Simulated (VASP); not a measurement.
Wanted: the native input for a VASP 6.6.1 run.

| Quantity | Value |
| --- | --- |
| Task | single point |
| Functional | RPBE |
| Potentials or basis | VASP PAW PBE potentials, release 64 (Sn_d, Si, H) |
| Cutoff | 520 eV |
| k mesh | 5 × 4 × 3 |
| Occupations | fermi-dirac, width 0.1 eV |
| Spin | no spin polarisation |
| Dipole correction | no |
| Further INCAR settings | ALGO = Normal; EDIFF = 1e-06; NBANDS = 24 |

The structure of SiSnH8 (a cell with a defect) lies in POSCAR:

```
SiSnH8
1.0
    0.0251250000      4.4513200000     -0.0370350000
    4.3201610000     -2.2011450000      0.0355340000
   -0.1663130000      2.2870150000     -7.5190560000
Sn Si H
1 1 8
Direct
    0.9226940000      0.7499930000      0.7635580000
    0.1266350000      0.2687510000      0.2305960000
    0.9896780000      0.4824190000      0.8059090000
    0.3103860000      0.0722700000      0.6887200000
    0.0078210000      0.5471910000      0.2023800000
    0.7276850000      0.9615810000      0.3000910000
    0.7512780000      0.6363390000      0.5747180000
    0.6909410000      0.8901560000      0.9308680000
    0.2375980000      0.3486230000      0.4172730000
    0.3536550000      0.1811540000      0.0642380000
```

The cell was built by a generator and needn't be a form met in nature.

One way to write it, as run:

INCAR

```
PREC = Accurate
ENCUT = 520
EDIFF = 1E-6
ISMEAR = -1
SIGMA = 0.1
LREAL = False
LASPH = True
NELM = 100
ALGO = Normal
ISIF = 2
LWAVE = False
LCHARG = True
GGA = RP
LELF = True
LVHAR = True
NBANDS = 24
```

KPOINTS

```
regular mesh
0
Gamma
  5 4 3
```

Potentials or basis: VASP PAW PBE potentials, release 64 (Sn_d, Si, H).

Run with:

```console
$ cat potpaw_PBE.64/Sn_d/POTCAR potpaw_PBE.64/Si/POTCAR potpaw_PBE.64/H/POTCAR > POTCAR
$ mpirun -np 1 vasp_std > vasp.out
```

It gave:

| Property | Result |
| --- | --- |
| Pressure | -1.4 GPa |
| Largest force | 3.293 eV/Å |
| Band gap on the k mesh | 4.66 eV, indirect (least direct gap 5.19 eV) |

Caveat: the PAW data sets were made with another functional, which shifts forces and pressure a little; spin-orbit coupling is left out, which moves the levels of the heavy elements.

Wall time 79 s on 1 thread of Intel(R) Xeon(R) Platinum 8488C (Sapphire Rapids), with other jobs on the host, peak memory 0.31 GiB.
